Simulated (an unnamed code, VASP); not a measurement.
# Cross-check of NaCSeN between VASP and the unnamed code, part 2 of 2

One calculation is typed for both programs; each brings its own data sets. How far apart do they land? The cell is generated by rule, not measured, and may not be a known phase. The cell is taken from a series of runs on this material, whose earlier steps may have relaxed, scaled, displaced or heated it; both programs get it as it stands.

VASP 6.6.1 and the unnamed code.

So far: The structure; the unnamed code: relaxation of cell and atoms, PBEsol, pair 1.

### Step 3. VASP: relaxation of cell and atoms, PBEsol, pair 1

Level of this step: PBEsol; plane waves and PAW (Na_pv, C, N, Se); invented cell (VASP).

The same cell, functional, mesh and smearing now go to VASP, with its own data sets.

Lines of VASP's logs that name or quote its potential files are left out.

The input, INCAR:

```
SYSTEM = NaCSeN
PREC = Accurate
ENCUT = 600
EDIFF = 1E-07
NELM = 120
ISMEAR = 0
SIGMA = 0.02
LREAL = .FALSE.
ALGO = Normal
GGA = PS
NBANDS = 17
LORBIT = 11
LWAVE = .FALSE.
LCHARG = .FALSE.
ISIF = 3
IBRION = 2
NSW = 80
EDIFFG = -0.005
LASPH = .TRUE.
GGA_COMPAT = .FALSE.
NELMIN = 4
EFERMI = MIDGAP
KPAR = 2
```

The input, POSCAR:

```
NaCSeN
1.0
    2.0945600000      1.2092950000      5.6503110000
   -2.0945600000      1.2092950000      5.6503110000
    0.0000000000     -2.4185890000      5.6503110000
Na C N Se
1 1 1 1
Direct
    0.5232434567      0.5232434567      0.5232436731
    0.9842644671      0.9842644671      0.9842644606
    0.9140807686      0.9140807686      0.9140811465
    0.0884112275      0.0884112275      0.0884112640
```

The input, KPOINTS:

```
Automatic mesh
0
Gamma
6 6 6
0 0 0
```

Potentials, in the order of the species: Na_pv, C, N and Se (PBE family, release 64).

Command:

```console
$ mpirun -np 2 vasp_std
```

Numbers of over 12 decimals in the logs are rounded to 6 here.

What it wrote:

```text
[banner, memory and clock lines left out]
running    2 mpi-ranks, on    1 nodes
 distrk:  each k-point on    1 cores,    2 groups
 distr:  one band on    1 cores,    1 groups

 POSCAR found type information on POSCAR NaC N Se
 POSCAR found :  4 types and       4 ions
|                                                                             |
|               ----> ADVICE to this user running VASP <----                  |
|                                                                             |
|     You enforced a specific xc type in the INCAR file but a different       |
|     [... a line on the potential file left out ...]
|     I HOPE YOU KNOW WHAT YOU ARE DOING!                                     |
|                                                                             |

 LDA part: xc-table for (Slater+PW92), standard interpolation
 POSCAR, INCAR and KPOINTS ok, starting setup
 FFT: planning ... GRIDC
 FFT: planning ... GRID_SOFT
 FFT: planning ... GRID
 WAVECAR not read
 entering main loop
       N       E                     dE             d eps       ncg     rms          rms(c)
DAV:   1     0.150542336331E+03    0.15054E+03   -0.11166E+04  1088   0.133E+03
DAV:   2    -0.960280609043E+01   -0.16015E+03   -0.15517E+03  1199   0.304E+02
DAV:   3    -0.258550527665E+02   -0.16252E+02   -0.15984E+02  1465   0.960E+01
DAV:   4    -0.261376945301E+02   -0.28264E+00   -0.28226E+00  1189   0.146E+01
DAV:   5    -0.261435199714E+02   -0.58254E-02   -0.58236E-02  1478   0.209E+00    0.100E+01
DAV:   6    -0.242063740537E+02    0.19371E+01   -0.95328E+00  1620   0.233E+01    0.529E+00
DAV:   7    -0.240076967693E+02    0.19868E+00   -0.10465E+00  1116   0.623E+00    0.308E+00
DAV:   8    -0.239509285690E+02    0.56768E-01   -0.26274E-01  1400   0.293E+00    0.989E-01
DAV:   9    -0.239528675619E+02   -0.19390E-02   -0.17728E-02  1148   0.976E-01    0.333E-01
DAV:  10    -0.239548755438E+02   -0.20080E-02   -0.48590E-03  1184   0.444E-01    0.797E-02
DAV:  11    -0.239552991992E+02   -0.42366E-03   -0.43499E-04  1320   0.142E-01    0.434E-02
DAV:  12    -0.239555943237E+02   -0.29512E-03   -0.28190E-04  1140   0.106E-01    0.127E-02
DAV:  13    -0.239556175422E+02   -0.23218E-04   -0.27669E-05  1357   0.364E-02    0.463E-03
DAV:  14    -0.239556200700E+02   -0.25278E-05   -0.42376E-06  1152   0.147E-02    0.200E-03
DAV:  15    -0.239556202697E+02   -0.19966E-06   -0.24777E-07  1388   0.381E-03    0.685E-04
DAV:  16    -0.239556203099E+02   -0.40199E-07   -0.64000E-08   862   0.204E-03
   1 F= -.23955620E+02 E0= -.23955620E+02  d E =-.239556E+02
[... from here on, the cycles between the ionic steps are left out ...]
   2 F= -.23918078E+02 E0= -.23918078E+02  d E =0.375425E-01
   3 F= -.23956077E+02 E0= -.23956077E+02  d E =-.456198E-03
   4 F= -.23956077E+02 E0= -.23956077E+02  d E =-.456808E-03
   5 F= -.23955996E+02 E0= -.23955996E+02  d E =0.809179E-04
   6 F= -.23956114E+02 E0= -.23956114E+02  d E =-.369781E-04
   7 F= -.23956114E+02 E0= -.23956114E+02  d E =-.370186E-04
   8 F= -.23956138E+02 E0= -.23956138E+02  d E =-.241827E-04
   9 F= -.23956197E+02 E0= -.23956197E+02  d E =-.827100E-04
  10 F= -.23956251E+02 E0= -.23956251E+02  d E =-.136979E-03
  11 F= -.23956257E+02 E0= -.23956257E+02  d E =-.539319E-05
  12 F= -.23956269E+02 E0= -.23956269E+02  d E =-.183798E-04
 curvature:  -0.46 expect dE=-0.822E-04 dE for cont linesearch -0.675E-05
 ZBRENT: increasing intervall
 opt :   0.1085  next Energy=   -23.956282 (dE=-0.311E-04)
 bond charge predicted
       N       E                     dE             d eps       ncg     rms          rms(c)
DAV:   1    -0.239562998392E+02   -0.30321E-04   -0.30482E-03  1100   0.446E-01    0.279E-02
DAV:   2    -0.239562875390E+02    0.12300E-04   -0.65954E-05  1367   0.652E-02    0.155E-02
DAV:   3    -0.239562831756E+02    0.43633E-05   -0.72495E-06  1349   0.204E-02    0.632E-03
DAV:   4    -0.239562824834E+02    0.69226E-06   -0.11158E-06  1347   0.746E-03    0.207E-03
DAV:   5    -0.239562824211E+02    0.62243E-07   -0.12106E-07   666   0.272E-03
  13 F= -.23956282E+02 E0= -.23956282E+02  d E =-.313053E-04
 curvature:  -0.87 expect dE=-0.132E-05 dE for cont linesearch -0.468E-06
 trial: gam=-0.03366 g(F)=  0.140E-05 g(S)=  0.119E-06 ort = 0.637E-04 (trialstep = 0.304E-01)
 search vector abs. value=  0.575E-05
 reached required accuracy - stopping structural energy minimisation
```

Hardware: 2 MPI ranks of Intel Xeon Platinum 8488C (Sapphire Rapids), shared host.

Parts of OUTCAR (step 3):

```text
ion  position               nearest neighbor table
   1  0.523  0.523  0.523-
   2  0.984  0.984  0.984-   3 1.19   4 1.77
   3  0.914  0.914  0.914-   2 1.19
   4  0.088  0.088  0.088-   2 1.77

  LATTYP: Found a trigonal (rhomboedric) cell.
 ALAT       =     6.1461850271
 COS(alpha) =     0.7677239959

 Subroutine GETGRP returns: Found  6 space group operations
 (whereof  6 operations were pure point group operations)

The static configuration has the point symmetry C_3v.

 Found     32 irreducible k-points:

   k-points           NKPTS =     32   k-points in BZ     NKDIM =     32   number of bands    NBANDS=     17

   dimension x,y,z NGX =    50 NGY =   50 NGZ =   50
   dimension x,y,z NGXF=   100 NGYF=  100 NGZF=  100

   ENCUT  =  600.0 eV  44.10 Ry    6.64 a.u.  12.28 12.28 12.28*2*pi/ulx,y,z

   NELECT =      22.0000    total number of electrons

 k-points in reciprocal lattice and weights: Automatic mesh
   0.00000000  0.00000000  0.00000000       0.005
   0.16666667  0.00000000 -0.00000000       0.028
   0.33333333 -0.00000000 -0.00000000       0.028
   0.50000000 -0.00000000 -0.00000000       0.014
   0.16666667  0.16666667 -0.00000000       0.028
   0.33333333  0.16666667 -0.00000000       0.056
   0.50000000  0.16666667 -0.00000000       0.056
  -0.33333333  0.16666667  0.00000000       0.056
  -0.16666667  0.16666667  0.00000000       0.028
[...]
-0.33333333  0.50000000  0.33333333       0.028
   0.50000000  0.50000000  0.50000000       0.005

 average (electrostatic) potential at core
       1 -48.4132       2 -55.6471       3 -68.2106       4 -57.1407

 E-fermi :   1.5814

 k-point     1 :       0.0000    0.0000    0.0000
  band No.  band energies     occupation
    ...
      7      -3.9259      2.00000
      8      -3.9259      2.00000
      9      -3.7597      2.00000
     10      -0.2229      2.00000
     11      -0.2229      2.00000
     12       3.1130      0.00000
     13       4.8561      0.00000
     14       4.9990      0.00000
     15       4.9990      0.00000
     16       7.6411      0.00000
    ...

 k-point     2 :       0.1667    0.0000   -0.0000
  band No.  band energies     occupation
    ...
      7      -4.1262      2.00000
      8      -3.9567      2.00000
      9      -3.8132      2.00000
     10      -0.6112      2.00000
     11      -0.3347      2.00000
     12       3.3819      0.00000
     13       4.6363      0.00000
     14       5.0069      0.00000
     15       5.4303      0.00000
     16       7.9757      0.00000
    ...

 k-point     3 :       0.3333   -0.0000   -0.0000
  band No.  band energies     occupation
    ...
      7      -4.5358      2.00000
      8      -4.0171      2.00000
      9      -3.9326      2.00000
     10      -1.1780      2.00000
     11      -0.5412      2.00000
     12       3.3936      0.00000
     13       4.5674      0.00000
     14       5.0161      0.00000
     15       6.2111      0.00000
     16       7.5283      0.00000
    ...

  Total        0.0018243      0.0018243      0.0017926      0.0000000      0.0000000      0.0000000
  in kB        0.0339505      0.0339505      0.0333607      0.0000000      0.0000000      0.0000000
  external PRESSURE =       0.0337539 kB  Pullay stress =       0.0000000 kB

  energy-cutoff  :      600.00
  volume of cell :       86.09
      direct lattice vectors                 reciprocal lattice vectors
     2.099959767  1.212412556  5.635667003     0.238099800  0.137466996  0.059147087
    -2.099959767  1.212412556  5.635667003    -0.238099800  0.137466996  0.059147087
    -0.000000000 -2.424824112  5.635667004     0.000000000 -0.274933993  0.059147112

 POSITION                                       TOTAL-FORCE (eV/Angst)
 -----------------------------------------------------------------------------------
     -0.00000     -0.00000      8.84830         0.000000     -0.000000     -0.001756
     -0.00000      0.00000     16.64026        -0.000000      0.000000      0.001441
     -0.00000     -0.00000     15.44754         0.000000     -0.000000     -0.003298
     -0.00000      0.00000      1.50047        -0.000000      0.000000      0.003612
 -----------------------------------------------------------------------------------
    total drift:                               -0.000000      0.000938     -0.000280

  FREE ENERGIE OF THE ION-ELECTRON SYSTEM (eV)
  ---------------------------------------------------
  free  energy   TOTEN  =       -23.9562824211 eV

  energy  without entropy=      -23.9562824211  energy(sigma->0) =      -23.95628242

 reached required accuracy - stopping structural energy minimisation

 total charge
# of ion       s       p       d       tot
------------------------------------------
    1        0.041   5.978   0.000   6.019
    2        0.916   1.667   0.000   2.583
    3        1.290   2.533   0.000   3.824
    4        1.450   2.432   0.061   3.943
--------------------------------------------------
tot          3.697  12.611   0.061  16.368

[... 3 further parts left out ...]
```

CONTCAR:

```
NaCSeN
   1.00000000000000
     2.0999597670971339    1.2124125561075798    5.6356670031428351
    -2.0999597670971339    1.2124125561075798    5.6356670031428351
    -0.0000000000000000   -2.4248241122269305    5.6356670036974901
  Na              C               N               Se
     1     1     1     1
Direct
     0.5233513393933871    0.5233513393933871    0.5233515557934193
     0.9842230016118009    0.9842230016118009    0.9842229951117085
     0.9136771307672569    0.9136771307672569    0.9136775086672437
     0.0887484481275591    0.0887484481275591    0.0887484846276325
```

The run keeps the 6 symmetry operations of its start, so it cannot find a distortion of lower symmetry.

### Step 4. Side by side

Known differences besides the potentials themselves: the data sets hold 34 valence electrons in the unnamed code (on its default PAW (the set named soft_2) files) and 22 in VASP; the cutoff is 420 eV in the unnamed code and 600 eV in VASP; the unnamed code makes its cores anew for this functional, VASP keeps those of its PBE data sets; the unnamed code adds a Pulay correction to the stress that steers its cell, VASP none. Total energies have different zeros and are not compared.

The two programs side by side:

```csv
quantity,unnamed code,VASP,difference
volume (Å³),86.32,86.09,+0.27 %
"edge a after relaxation, in the typed setting (Å)",6.135,6.135,+0.00 %
```

### Step 5. VASP: relaxation of cell and atoms, PBEsol, pair 2

The relaxed volume is the usual yardstick between codes: in a stiff, nearly cubic crystal its relative difference is about their pressure difference at one cell divided by the bulk modulus.

INCAR, as its differences from that of step 3:

```diff
@@ -6,3 +6,3 @@
 ISMEAR = 0
-SIGMA = 0.02
+SIGMA = 0.01
 LREAL = .FALSE.
```

The input, POSCAR:

```
NaCSeN
1.0
    2.1031540000      1.2142570000      5.6337900000
   -2.1031540000      1.2142570000      5.6337900000
    0.0000000000     -2.4285130000      5.6337900000
Na C N Se
1 1 1 1
Direct
    0.5229669421      0.5229669421      0.5229671575
    0.9843141731      0.9843141731      0.9843141667
    0.9139418804      0.9139418804      0.9139422568
    0.0887769331      0.0887769331      0.0887769697
```

KPOINTS is that of step 3.

Command:

```console
$ mpirun -np 2 vasp_std
```

What it wrote:

```text
[banner, memory and clock lines left out]
running    2 mpi-ranks, on    1 nodes
[...]
[... a notice as in an earlier step ...]

 LDA part: xc-table for (Slater+PW92), standard interpolation
 POSCAR, INCAR and KPOINTS ok, starting setup
[...]
entering main loop
       N       E                     dE             d eps       ncg     rms          rms(c)
DAV:   1     0.155902055957E+03    0.15590E+03   -0.11082E+04  1088   0.133E+03
DAV:   2    -0.908505532347E+01   -0.16499E+03   -0.15959E+03  1182   0.313E+02
DAV:   3    -0.258248213271E+02   -0.16740E+02   -0.16605E+02  1501   0.984E+01
DAV:   4    -0.261379001590E+02   -0.31308E+00   -0.31239E+00  1224   0.155E+01
[...]
DAV:  14    -0.239559007719E+02   -0.26203E-05   -0.43297E-06  1140   0.149E-02    0.201E-03
DAV:  15    -0.239559009703E+02   -0.19836E-06   -0.24858E-07  1384   0.381E-03    0.687E-04
DAV:  16    -0.239559010121E+02   -0.41802E-07   -0.66133E-08   896   0.207E-03
   1 F= -.23955901E+02 E0= -.23955901E+02  d E =-.239559E+02
[... from here on, the cycles between the ionic steps are left out ...]
   2 F= -.23915386E+02 E0= -.23915386E+02  d E =0.405150E-01
   7 F= -.23956467E+02 E0= -.23956467E+02  d E =-.535185E-04
   8 F= -.23956477E+02 E0= -.23956477E+02  d E =-.986427E-05
   9 F= -.23956482E+02 E0= -.23956482E+02  d E =-.151187E-04
  10 F= -.23956488E+02 E0= -.23956488E+02  d E =-.206210E-04
  11 F= -.23956490E+02 E0= -.23956490E+02  d E =-.209291E-05
  12 F= -.23956495E+02 E0= -.23956495E+02  d E =-.711197E-05
  13 F= -.23956499E+02 E0= -.23956499E+02  d E =-.115840E-04
  14 F= -.23956499E+02 E0= -.23956499E+02  d E =-.115775E-04
  15 F= -.23956499E+02 E0= -.23956499E+02  d E =-.184934E-06
  16 F= -.23956500E+02 E0= -.23956500E+02  d E =-.470692E-06
  17 F= -.23956500E+02 E0= -.23956500E+02  d E =-.202743E-06
  18 F= -.23956500E+02 E0= -.23956500E+02  d E =-.752345E-06
  19 F= -.23956501E+02 E0= -.23956501E+02  d E =-.156650E-05
[...]
reached required accuracy - stopping structural energy minimisation
```

From OUTCAR (step 5):

```text
  Total       -0.0000640     -0.0000640     -0.0109401      0.0000000     -0.0000000      0.0000000
  in kB       -0.0011896     -0.0011896     -0.2033484      0.0000000     -0.0000000      0.0000000
  external PRESSURE =      -0.0685759 kB  Pullay stress =       0.0000000 kB

 POSITION                                       TOTAL-FORCE (eV/Angst)
 -----------------------------------------------------------------------------------
      0.00000     -0.00000      8.84093        -0.000000      0.000000      0.004998
      0.00000      0.00000     16.63757        -0.000000     -0.000000     -0.001071
      0.00000     -0.00000     15.44494         0.000000      0.000000      0.000437
      0.00000      0.00000      1.50249        -0.000000     -0.000000     -0.004364
 -----------------------------------------------------------------------------------
    total drift:                                0.000000      0.000933     -0.000490

  FREE ENERGIE OF THE ION-ELECTRON SYSTEM (eV)
  ---------------------------------------------------
  free  energy   TOTEN  =       -23.9565013100 eV

  energy  without entropy=      -23.9565013100  energy(sigma->0) =      -23.95650131

[... 2 parts as in an earlier step ...]

[... 2 further parts left out ...]
[key lines of the parts left out:]
E-fermi :   1.5725
```

### Step 6. The unnamed code: relaxation of cell and atoms, PBEsol, pair 2

The same cell, functional and mesh now go to the unnamed code, which takes its cutoff from its data sets.

The cell is taken from a series of runs on this material, whose earlier steps may have relaxed, scaled, displaced or heated it; both programs get it as it stands.

The input, input.yaml:

```yaml
crystal:
  lattice:
    - [2.1031541806, 1.2142566323, 5.6337904604]
    - [-2.1031541806, 1.2142566323, 5.6337904604]
    - [0.0, -2.4285132647, 5.6337904604]
  atoms:
    - { symbol: Na, position: [0.5229669698, 0.5229669698, 0.5229669698] }
    - { symbol: C, position: [-0.0156858088, -0.0156858088, -0.0156858088] }
    - { symbol: "N", position: [0.913941915, 0.913941915, 0.913941915] }
    - { symbol: Se, position: [0.0887769241, 0.0887769241, 0.0887769241] }
kpoints:
  mp_grid: { grid: [6, 6, 6] }
hamiltonian:
  xc: pbesol
scf:
  occupations: { method: fixed }
output:
  forces: true
  stress: true
  eigenvalues: true
relax:
  adjacent_minimum: "off"
  f_tol: 0.001
  max_steps: 60
  cell: { stress_tol: 0.01 }
```

Command:

```console
$ dft run input.yaml --threads 4 --pin off --max-ram 14336MiB --backend cpu --events-out ev --progress --plain --runs-dir out
```

What it wrote:

```text
[...]
Crystal: 4 atoms, lattice volume = 86.324 Å³
Basis set: ecut = 420 eV, 1675 PW (Γ), FFT grids on a1−a3, a2−a3, a3, exchange–correlation on 60×60×90 points (8 copies of the dense FFT grid, shifted against one another)
Bands: 21, of which v1, the nominal top of the filled ones, is band 17 counted from 1 (16 counted from 0)
Symmetry: 6 space group operations
[...]
cell:  # Å, volume = 86.4759 Å³
    - [2.106265, 1.216053, 5.627017]
    - [-2.106265, 1.216053, 5.627017]
    - [-2.659032711134943e-19, -2.432106, 5.627017]
  atoms:
    - { symbol: Na, position: [0.522886, 0.522886, 0.522886] }
    - { symbol: C, position: [-0.015678, -0.015678, -0.015678] }
    - { symbol: N, position: [0.913869, 0.913869, 0.913869] }
    - { symbol: Se, position: [0.088923, 0.088923, 0.088923] }
[key lines of the parts left out:]
SCF converged after 7 iterations
Free energy (F): -7525.725642 eV
Fermi energy:    2.428754 eV
P = ⅓ Tr σ = 0.0031 GPa (0.031 kbar)
```

Wall time 7.5 s (4 threads of Arm Neoverse V2, shared host); peak memory 0.46 GiB.

### Step 7. Comparison

What differs besides the data sets and the points named for the pairs above, as far as they apply: fixed occupations in the unnamed code, narrow Gaussian smearing in VASP; the data sets hold 34 valence electrons in the unnamed code (on its default PAW (the set named soft_2) files) and 22 in VASP. Total energies have different zeros and are not compared.

The two programs side by side:

```csv
quantity,unnamed code,VASP,difference
volume (Å³),86.48,86.20,+0.32 %
"edge a after relaxation, in the typed setting (Å)",6.130,6.135,-0.07 %
```

### Step 8. What came out

```json
{"difference in volume (relaxation of cell and atoms, PBEsol, pair 1)": "0.27 %", "difference in volume (relaxation of cell and atoms, PBEsol, pair 2)": "0.32 %"}
```

In words: The difference in volume is 0.32 % (relaxation of cell and atoms, PBEsol, pair 2), within the 1.2 % picked in this series as the mark of a large difference, as far as the stopping tolerances let one tell. The data sets hold unlike numbers of valence electrons (34 in the unnamed code and 22 in VASP), so part of the differences may come from the potentials. VASP runs on this material, other cells and data sets included, that failed, so that no pair exists: relaxation of cell and atoms, PBEsol (timeout). How closely two codes agree says nothing of how well the functional describes the real material.

[Lines on the potential files, build, host, timing and source positions are cut from VASP's logs without a mark.]

[Logs are printed without paths, hosts, clocks, repeated set-up lines and the standing remarks that a program may print on its own settings, such as how far it seeks lower states.]

[Hosts, paths, dates, database ids (printed as entryN), source tags and the programs' standing remarks are cut or masked in the printed files.]

[VASP runs that did not converge can be left out without a line of their own.]
